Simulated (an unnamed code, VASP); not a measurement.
## Cross-check of WO2 between VASP and the unnamed code

Wanted: the spread between two codes on one cell, functional and k mesh. The cell is taken from a series of runs on this material, whose earlier steps may have relaxed, scaled, displaced or heated it; both programs get it as it stands.

Calculated with the unnamed code; plane waves, with VASP 6.6.1 beside it; LDA.

### 1. Set-up

The cell holds 3 atoms: 1 W and 2 O. Cell: a = 2.793 Å, b = 2.814 Å, c = 28.700 Å, α = 90.0°, β = 90.0°, γ = 119.8°. Vacuum lies along c.

As a file:

```cif
data_structure
_symmetry_space_group_name_H-M 'P 1'
_symmetry_Int_Tables_number 1
_cell_length_a 2.7927
_cell_length_b 2.8137
_cell_length_c 28.7000
_cell_angle_alpha 90.000
_cell_angle_beta 90.000
_cell_angle_gamma 119.754
_cell_volume 195.79
loop_
_atom_site_label
_atom_site_type_symbol
_atom_site_fract_x
_atom_site_fract_y
_atom_site_fract_z
_atom_site_occupancy
W1 W 0.33359 0.66718 0.34843 1
O2 O 0.66654 0.33308 0.39067 1
O3 O 0.66654 0.33308 0.30620 1
```

### 2. VASP: zone-centre phonons, LDA

Second derivatives magnify differences that forces hide, and they need a tight electronic threshold.

Lines of VASP's logs that name or quote its potential files are left out.

Contents of INCAR:

```
SYSTEM = WO2
PREC = Accurate
ENCUT = 600
EDIFF = 1E-08
NELM = 120
ISMEAR = 0
SIGMA = 0.01
LREAL = .FALSE.
ALGO = Normal
GGA = PW92
NBANDS = 15
LASPH = .TRUE.
LORBIT = 11
LWAVE = .FALSE.
LCHARG = .FALSE.
ISIF = 2
IBRION = 8
GGA_COMPAT = .FALSE.
EFERMI = MIDGAP
NELMDL = -8
KPAR = 2
```

Contents of POSCAR:

```
WO2
1.0
    2.7927259918      0.0000000000      0.0000000000
   -1.3963629959      2.4427573712      0.0000000000
    0.0000000000      0.0000000000     28.7000000000
W O
1 2
Direct
    0.3335907275      0.6671814549      0.3484320557
    0.6665379696      0.3330759392      0.3906658817
    0.6665379696      0.3330759392      0.3061982298
```

Contents of KPOINTS:

```
Automatic mesh
0
Gamma
12 12 1
0 0 0
```

The projector-augmented-wave data sets are W and O (LDA family, release 64).

Run with:

```sh
$ mpirun -np 2 vasp_std
```

Numbers of over 12 decimals in the logs are rounded to 6 here.

Log:

```text
[banner, memory and clock lines left out]
running    2 mpi-ranks, on    1 nodes
 distrk:  each k-point on    1 cores,    2 groups
 distr:  one band on    1 cores,    1 groups

 POSCAR found type information on POSCAR W O
 POSCAR found :  2 types and       3 ions
|                                                                             |
|               ----> ADVICE to this user running VASP <----                  |
|                                                                             |
|     You enforced a specific xc type in the INCAR file but a different       |
|     [... a line on the potential file left out ...]
|     I HOPE YOU KNOW WHAT YOU ARE DOING!                                     |
|                                                                             |

 LDA part: xc-table for (Slater(with rela. corr.)+PW92), standard interpolation
 POSCAR, INCAR and KPOINTS ok, starting setup
 FFT: planning ... GRIDC
 FFT: planning ... GRID_SOFT
 FFT: planning ... GRID
 WAVECAR not read
 entering main loop
       N       E                     dE             d eps       ncg     rms          rms(c)
DAV:   1     0.178778717594E+03    0.17878E+03   -0.70850E+03  1298   0.986E+02
DAV:   2    -0.122615840312E+02   -0.19104E+03   -0.17416E+03  2197   0.218E+02
DAV:   3    -0.356867637650E+02   -0.23425E+02   -0.23209E+02  1843   0.997E+01
DAV:   4    -0.360555367116E+02   -0.36877E+00   -0.36765E+00  1566   0.149E+01
DAV:   5    -0.360595472254E+02   -0.40105E-02   -0.40083E-02  1752   0.138E+00
DAV:   6    -0.360596293225E+02   -0.82097E-04   -0.82096E-04  1598   0.194E-01
DAV:   7    -0.360596317557E+02   -0.24332E-05   -0.24332E-05  1822   0.274E-02
DAV:   8    -0.360596318438E+02   -0.88084E-07   -0.88064E-07  1507   0.484E-03    0.416E+01
DAV:   9    -0.320709287977E+02    0.39887E+01   -0.15870E+01  1745   0.358E+01    0.137E+01
DAV:  10    -0.318197053291E+02    0.25122E+00   -0.31101E+00  1689   0.182E+01    0.131E+01
DAV:  11    -0.316036491201E+02    0.21606E+00   -0.46088E-01  1829   0.738E+00    0.331E+00
DAV:  12    -0.315964644274E+02    0.71847E-02   -0.47013E-02  1654   0.212E+00    0.967E-01
DAV:  13    -0.315963912407E+02    0.73187E-04   -0.95185E-04  1794   0.253E-01    0.510E-01
DAV:  14    -0.315963032376E+02    0.88003E-04   -0.43068E-04  1724   0.169E-01    0.208E-01
[...]
DAV:  19    -0.315963755897E+02   -0.20949E-04   -0.43404E-07  1794   0.228E-03    0.817E-03
DAV:  20    -0.315963819550E+02   -0.63653E-05   -0.13436E-07  1829   0.146E-03    0.158E-03
DAV:  21    -0.315963830945E+02   -0.11396E-05   -0.17756E-08  1565   0.520E-04    0.160E-04
DAV:  22    -0.315963834035E+02   -0.30896E-06   -0.47562E-09  1322   0.291E-04    0.302E-04
DAV:  23    -0.315963835005E+02   -0.96999E-07   -0.20353E-09  1283   0.178E-04    0.346E-05
DAV:  24    -0.315963835369E+02   -0.36438E-07   -0.90463E-10  1289   0.116E-04    0.290E-05
DAV:  25    -0.315963835552E+02   -0.18275E-07   -0.41576E-10  1170   0.888E-05    0.846E-06
DAV:  26    -0.315963835640E+02   -0.87562E-08   -0.41067E-11  1303   0.444E-05
   1 F= -.31596384E+02 E0= -.31596384E+02  d E =0.000000E+00
 Linear response reoptimize wavefunctions to high precision
DAV:   1    -0.315963835730E+02   -0.90481E-08    0.81022E-12  1261   0.384E-05
DAV:   2    -0.315963835731E+02   -0.40018E-10    0.49333E-11  1345   0.963E-06
 Linear response DOF=           6
 Linear response progress:
  Degree of freedom:   1/  6
       N       E                     dE             d eps       ncg     rms          rms(c)
RMM:   1    -0.108324597426E+00   -0.10832E+00   -0.88250E-02  4849   0.204E+00
RMM:   2    -0.102621463776E+00    0.57031E-02   -0.33571E-03  3449   0.430E-01    0.351E-01
RMM:   3    -0.101693075539E+00    0.92839E-03   -0.33028E-04  3426   0.115E-01    0.211E-01
RMM:   4    -0.101332192405E+00    0.36088E-03   -0.65108E-04  3456   0.157E-01    0.197E-02
RMM:   5    -0.101378004312E+00   -0.45812E-04   -0.10639E-05  3578   0.224E-02    0.320E-03
RMM:   6    -0.101380175213E+00   -0.21709E-05   -0.14507E-07  3663   0.284E-03    0.429E-04
RMM:   7    -0.101379063202E+00    0.11120E-05    0.79613E-09  3865   0.756E-04    0.245E-04
RMM:   8    -0.101378940705E+00    0.12250E-06    0.26672E-09  3869   0.174E-04    0.738E-05
RMM:   9    -0.101379021958E+00   -0.81254E-07   -0.19188E-08  3803   0.692E-05    0.191E-05
RMM:  10    -0.101378955712E+00    0.66246E-07    0.43869E-09  3802   0.280E-05    0.468E-06
RMM:  11    -0.101378959780E+00   -0.40674E-08   -0.47964E-09  3949   0.942E-06    0.858E-07
 first order change of Fermi-energy   0.99577E-03
 force on displaced ion       1 direction 1 : -27.402  -0.007   0.000
 Linear response progress:
  Degree of freedom:   2/  6
       N       E                     dE             d eps       ncg     rms          rms(c)
RMM:   1    -0.107587086329E+00   -0.10759E+00   -0.83344E-02  2772   0.203E+00
RMM:   2    -0.102361446390E+00    0.52256E-02   -0.35596E-03  2005   0.430E-01    0.349E-01
RMM:   3    -0.101447848888E+00    0.91360E-03   -0.34908E-04  1988   0.114E-01    0.210E-01
RMM:   4    -0.101094979782E+00    0.35287E-03   -0.66684E-04  2019   0.155E-01    0.194E-02
RMM:   5    -0.101135178787E+00   -0.40199E-04   -0.55912E-06  2073   0.217E-02    0.448E-03
RMM:   6    -0.101140320536E+00   -0.51417E-05   -0.26094E-06  2210   0.455E-03    0.989E-04
[...]
Linear response progress:
  Degree of freedom:   3/  6
       N       E                     dE             d eps       ncg     rms          rms(c)
RMM:   1    -0.177408739108E+00   -0.17741E+00   -0.75917E-02  3485   0.259E+00
RMM:   2    -0.156962083624E+00    0.20447E-01   -0.82496E-03  2067   0.715E-01    0.247E-01
RMM:   3    -0.154855499093E+00    0.21066E-02   -0.30501E-03  2152   0.359E-01    0.108E-01
RMM:   4    -0.154305368684E+00    0.55013E-03   -0.85086E-04  2152   0.143E-01    0.703E-02
RMM:   5    -0.154218920249E+00    0.86448E-04   -0.45213E-04  2155   0.141E-01    0.241E-02
RMM:   6    -0.154321093549E+00   -0.10217E-03   -0.34610E-05  2158   0.379E-02    0.347E-03
RMM:   7    -0.154314413568E+00    0.66800E-05   -0.16928E-06  2135   0.837E-03    0.166E-03
RMM:   8    -0.154315713426E+00   -0.12999E-05   -0.38212E-06  2210   0.905E-03    0.963E-04
RMM:   9    -0.154317262049E+00   -0.15486E-05   -0.13906E-06  2203   0.342E-03    0.373E-04
RMM:  10    -0.154316949776E+00    0.31227E-06   -0.27142E-07  2324   0.161E-03    0.218E-04
RMM:  11    -0.154317402180E+00   -0.45240E-06   -0.31002E-07  2430   0.152E-03    0.975E-05
RMM:  12    -0.154317526446E+00   -0.12427E-06   -0.18241E-07  2383   0.584E-04    0.861E-05
RMM:  13    -0.154317578998E+00   -0.52552E-07   -0.96499E-08  2397   0.281E-04    0.306E-05
RMM:  14    -0.154317496238E+00    0.82760E-07   -0.10527E-07  2354   0.196E-04    0.218E-05
RMM:  15    -0.154317554510E+00   -0.58271E-07   -0.10675E-07  2350   0.975E-05    0.110E-05
RMM:  16    -0.154317584932E+00   -0.30422E-07   -0.43365E-08  2274   0.803E-05    0.582E-06
RMM:  17    -0.154317587583E+00   -0.26511E-08   -0.82929E-08  2320   0.662E-05    0.398E-06
 first order change of Fermi-energy   0.61963E-04
 force on displaced ion       1 direction 3 :   0.000  -0.000 -52.276
 Linear response progress:
  Degree of freedom:   4/  6
       N       E                     dE             d eps       ncg     rms          rms(c)
RMM:   1    -0.349085278728E+00   -0.34909E+00    0.27502E-01  4661   0.432E+00
RMM:   2    -0.341880929818E+00    0.72043E-02   -0.67921E-03  3325   0.667E-01    0.274E-01
RMM:   3    -0.342950966834E+00   -0.10700E-02   -0.44868E-04  3141   0.149E-01    0.158E-01
RMM:   4    -0.344540333035E+00   -0.15894E-02   -0.34498E-04  2998   0.133E-01    0.199E-02
RMM:   5    -0.344352162344E+00    0.18817E-03   -0.16348E-05  3502   0.283E-02    0.330E-03
RMM:   6    -0.344288991242E+00    0.63171E-04   -0.72295E-07  3414   0.634E-03    0.758E-04
RMM:   7    -0.344291177325E+00   -0.21861E-05   -0.68039E-08  3769   0.161E-03    0.255E-04
RMM:   8    -0.344291996026E+00   -0.81870E-06   -0.11287E-08  3954   0.325E-04    0.971E-05
RMM:   9    -0.344292474916E+00   -0.47889E-06   -0.43687E-09  3954   0.786E-05    0.441E-05
RMM:  10    -0.344292635762E+00   -0.16085E-06   -0.31812E-09  3869   0.333E-05    0.736E-06
RMM:  11    -0.344292635864E+00   -0.10229E-09   -0.77224E-09  4049   0.140E-05    0.257E-06
 first order change of Fermi-energy  -0.48572E-03
 force on displaced ion       2 direction 1 : -14.621   0.006  -0.001
 Linear response progress:
  Degree of freedom:   5/  6
       N       E                     dE             d eps       ncg     rms          rms(c)
RMM:   1    -0.349847645628E+00   -0.34985E+00    0.27186E-01  2686   0.432E+00
RMM:   2    -0.342198684485E+00    0.76490E-02   -0.69082E-03  1943   0.681E-01    0.273E-01
RMM:   3    -0.343261880745E+00   -0.10632E-02   -0.45290E-04  1832   0.148E-01    0.158E-01
RMM:   4    -0.344850185124E+00   -0.15883E-02   -0.34939E-04  1747   0.133E-01    0.200E-02
RMM:   5    -0.344662773926E+00    0.18741E-03   -0.15982E-05  2019   0.282E-02    0.337E-03
RMM:   6    -0.344598702528E+00    0.64071E-04   -0.82112E-07  1979   0.657E-03    0.848E-04
RMM:   7    -0.344599417585E+00   -0.71506E-06   -0.10420E-07  2208   0.171E-03    0.396E-04
RMM:   8    -0.344601415146E+00   -0.19976E-05   -0.87382E-09  2259   0.428E-04    0.109E-04
RMM:   9    -0.344601729182E+00   -0.31404E-06    0.25430E-09  2320   0.995E-05    0.444E-05
RMM:  10    -0.344601910128E+00   -0.18095E-06   -0.10111E-09  2292   0.356E-05    0.177E-05
RMM:  11    -0.344601920579E+00   -0.10451E-07    0.10812E-09  2332   0.158E-05    0.374E-06
RMM:  12    -0.344601918222E+00    0.23567E-08   -0.81229E-10  2251   0.103E-05    0.176E-06
 first order change of Fermi-energy   0.46308E-01
 force on displaced ion       2 direction 2 :  -0.000 -14.346   0.339
 Linear response progress:
  Degree of freedom:   6/  6
       N       E                     dE             d eps       ncg     rms          rms(c)
RMM:   1    -0.417481431817E+00   -0.41748E+00    0.25435E-01  2533   0.430E+00
RMM:   2    -0.403194680162E+00    0.14287E-01   -0.76503E-03  2008   0.730E-01    0.649E-01
RMM:   3    -0.403383177011E+00   -0.18850E-03   -0.28653E-03  2149   0.366E-01    0.344E-01
RMM:   4    -0.404153459177E+00   -0.77028E-03   -0.99121E-04  2184   0.172E-01    0.195E-01
RMM:   5    -0.404363597815E+00   -0.21014E-03   -0.56634E-04  2172   0.162E-01    0.250E-02
RMM:   6    -0.404112255745E+00    0.25134E-03   -0.37667E-05  2154   0.428E-02    0.115E-02
RMM:   7    -0.404043364906E+00    0.68891E-04   -0.47184E-06  2217   0.143E-02    0.161E-03
RMM:   8    -0.404020963462E+00    0.22401E-04   -0.17701E-07  2146   0.251E-03    0.109E-03
RMM:   9    -0.403996321148E+00    0.24642E-04   -0.35569E-07  2162   0.322E-03    0.509E-04
RMM:  10    -0.403976605267E+00    0.19716E-04   -0.56270E-07  2312   0.306E-03    0.211E-04
RMM:  11    -0.403972763581E+00    0.38417E-05    0.28975E-08  2343   0.741E-04    0.135E-04
RMM:  12    -0.403969498471E+00    0.32651E-05    0.21126E-08  2431   0.681E-04    0.674E-05
RMM:  13    -0.403967925134E+00    0.15733E-05    0.14313E-08  2453   0.399E-04    0.442E-05
RMM:  14    -0.403966915861E+00    0.10093E-05    0.16057E-09  2415   0.210E-04    0.190E-05
RMM:  15    -0.403966355813E+00    0.56005E-06   -0.36750E-08  2391   0.189E-04    0.958E-06
RMM:  16    -0.403966225382E+00    0.13043E-06    0.60514E-09  2299   0.670E-05    0.604E-06
RMM:  17    -0.403966077501E+00    0.14788E-06    0.20471E-08  2312   0.609E-05    0.270E-06
RMM:  18    -0.403966028577E+00    0.48924E-07    0.24495E-08  2293   0.351E-05    0.132E-06
RMM:  19    -0.403966033791E+00   -0.52137E-08    0.40236E-08  2264   0.130E-05    0.752E-07
 first order change of Fermi-energy  -0.18543E+01
 force on displaced ion       2 direction 3 :  -0.000   0.352 -29.180
 Linear response finished
```

Parts of OUTCAR (step 2):

```text
ion  position               nearest neighbor table
   1  0.334  0.667  0.348-   3 2.02   3 2.02   2 2.02   2 2.02   3 2.03   2 2.03
   2  0.667  0.333  0.391-   1 2.02   1 2.02   1 2.03
   3  0.667  0.333  0.306-   1 2.02   1 2.02   1 2.03

  LATTYP: Found a base centered orthorhombic cell.
 ALAT       =     2.7927259918
 B/A-ratio  =     1.7493713156
 C/A-ratio  =    10.2766974219

 Subroutine GETGRP returns: Found  4 space group operations
 (whereof  2 operations were pure point group operations)

The static configuration has the point symmetry C_1h.
 The point group associated with its full space group is C_2v.

 Found     43 irreducible k-points:

   k-points           NKPTS =     43   k-points in BZ     NKDIM =     43   number of bands    NBANDS=     15

   dimension x,y,z NGX =    24 NGY =   24 NGZ =  240
   dimension x,y,z NGXF=    48 NGYF=   48 NGZF=  480

   ENCUT  =  600.0 eV  44.10 Ry    6.64 a.u.   5.58  5.62 57.32*2*pi/ulx,y,z

   NELECT =      18.0000    total number of electrons

 k-points in reciprocal lattice and weights: Automatic mesh
   0.00000000  0.00000000  0.00000000       0.007
   0.08333333  0.00000000  0.00000000       0.028
   0.16666667 -0.00000000  0.00000000       0.028
   0.25000000 -0.00000000  0.00000000       0.028
   0.33333333 -0.00000000  0.00000000       0.028
   0.41666667  0.00000000  0.00000000       0.028
   0.50000000 -0.00000000  0.00000000       0.014
   0.00000000  0.08333333  0.00000000       0.014
   0.08333333  0.08333333  0.00000000       0.028
[...]
0.16666667  0.41666667  0.00000000       0.014
   0.00000000  0.50000000  0.00000000       0.007

 average (electrostatic) potential at core
       1 -52.1358       2 -82.2484       3 -82.2484

  Total       -0.1891120     -0.9650717      0.3395767      0.0000000      0.0000000      0.0000000
  in kB       -1.5475298     -7.8973179      2.7788037      0.0000000      0.0000000      0.0000000
  external PRESSURE =      -2.2220146 kB  Pullay stress =       0.0000000 kB

  energy-cutoff  :      600.00
  volume of cell :      195.79
      direct lattice vectors                 reciprocal lattice vectors
     2.792725992  0.000000000  0.000000000     0.358073081  0.204686722  0.000000000
    -1.396362996  2.442757371  0.000000000     0.000000000  0.409373445  0.000000000
     0.000000000  0.000000000 28.700000000     0.000000000  0.000000000  0.034843206

 POSITION                                       TOTAL-FORCE (eV/Angst)
 -----------------------------------------------------------------------------------
      0.00000      1.62976     10.00000        -0.000000      0.011472      0.000000
      1.39636      0.81362     11.21211         0.000000     -0.005736      0.176242
      1.39636      0.81362      8.78789         0.000000     -0.005736     -0.176242
 -----------------------------------------------------------------------------------
    total drift:                                0.000000     -0.000527     -0.000012

 Eigenvectors and eigenvalues of the dynamical matrix
 ----------------------------------------------------

   1 f  =   22.184460 THz   139.389072 2PiTHz  739.993927 cm-1    91.747513 meV
             X         Y         Z           dx          dy          dz
      0.000000  1.629762 10.000000     0.000000   -0.007517   -0.000000
      1.396363  0.813624 11.212111     0.000000    0.012651   -0.706974
      1.396363  0.813624  8.787889    -0.000000    0.012651    0.706974

   2 f  =   21.657997 THz   136.081211 2PiTHz  722.433033 cm-1    89.570240 meV
             X         Y         Z           dx          dy          dz
      0.000000  1.629762 10.000000     0.000000   -0.000000    0.384829
      1.396363  0.813624 11.212111     0.000000    0.019697   -0.652354
      1.396363  0.813624  8.787889    -0.000000   -0.019697   -0.652354

   3 f  =   15.684684 THz    98.549778 2PiTHz  523.184751 cm-1    64.866613 meV
             X         Y         Z           dx          dy          dz
      0.000000  1.629762 10.000000     0.384798    0.000000   -0.000000
      1.396363  0.813624 11.212111    -0.652660   -0.000000    0.000000
      1.396363  0.813624  8.787889    -0.652660   -0.000000    0.000000

   4 f  =   15.504487 THz    97.417563 2PiTHz  517.174006 cm-1    64.121376 meV
             X         Y         Z           dx          dy          dz
      0.000000  1.629762 10.000000    -0.000000    0.384793    0.000000
      1.396363  0.813624 11.212111     0.000000   -0.652517   -0.013722
      1.396363  0.813624  8.787889    -0.000000   -0.652517    0.013722

   5 f  =   15.397385 THz    96.744624 2PiTHz  513.601485 cm-1    63.678440 meV
             X         Y         Z           dx          dy          dz
      0.000000  1.629762 10.000000    -0.000000   -0.000000   -0.000000
      1.396363  0.813624 11.212111     0.707107   -0.000000    0.000000
      1.396363  0.813624  8.787889    -0.707107    0.000000   -0.000000

   6 f  =   15.271837 THz    95.955780 2PiTHz  509.413640 cm-1    63.159213 meV
             X         Y         Z           dx          dy          dz
      0.000000  1.629762 10.000000    -0.000000    0.000000    0.010703
      1.396363  0.813624 11.212111    -0.000000   -0.706832   -0.018185
      1.396363  0.813624  8.787889     0.000000    0.706832   -0.018185

   7 f/i=    0.001346 THz     0.008456 2PiTHz    0.044889 cm-1     0.005566 meV
             X         Y         Z           dx          dy          dz
      0.000000  1.629762 10.000000    -0.000000   -0.000000    0.922926
      1.396363  0.813624 11.212111    -0.000000   -0.000016    0.272221
      1.396363  0.813624  8.787889    -0.000000    0.000016    0.272221

   8 f/i=    0.003027 THz     0.019018 2PiTHz    0.100963 cm-1     0.012518 meV
             X         Y         Z           dx          dy          dz
      0.000000  1.629762 10.000000    -0.000000    0.922972    0.000000
      1.396363  0.813624 11.212111    -0.000000    0.272142   -0.000037
      1.396363  0.813624  8.787889    -0.000000    0.272142    0.000037

   9 f/i=    0.004013 THz     0.025213 2PiTHz    0.133853 cm-1     0.016596 meV
             X         Y         Z           dx          dy          dz
      0.000000  1.629762 10.000000     0.923001    0.000000    0.000000
      1.396363  0.813624 11.212111     0.272093    0.000000    0.000000
      1.396363  0.813624  8.787889     0.272093    0.000000    0.000000

 ELASTIC MODULI CONTR FROM IONIC RELAXATION (kBar)
 Direction    XX          YY          ZZ          XY          YZ          ZX
 --------------------------------------------------------------------------------
 XX        -107.0410    -88.9729   -273.5835      0.0000     -0.0000      0.0000
 YY         -88.9729   -104.7584   -272.5789     -0.0000      0.0000      0.0000
 ZZ        -273.5835   -272.5789   -765.4968      0.0000      0.0000      0.0000
 XY           0.0000     -0.0000      0.0000     -3.1140      0.0000      0.0000
 YZ           0.0000      0.0000      0.0000      0.0000   -324.6026      0.0000
 ZX           0.0000      0.0000      0.0000      0.0000      0.0000   -397.3842
 --------------------------------------------------------------------------------
```

(Continued in part 2 of 2.)

[Lines on the potential files, build, host, timing and source positions are cut from VASP's logs without a mark.]

[Logs are printed without paths, hosts, clocks, repeated set-up lines and the standing remarks that a program may print on its own settings, such as how far it seeks lower states.]

[Hosts, paths, dates, database ids (printed as entryN), source tags and the programs' standing remarks are cut or masked in the printed files.]

[VASP runs that did not converge can be left out without a line of their own.]
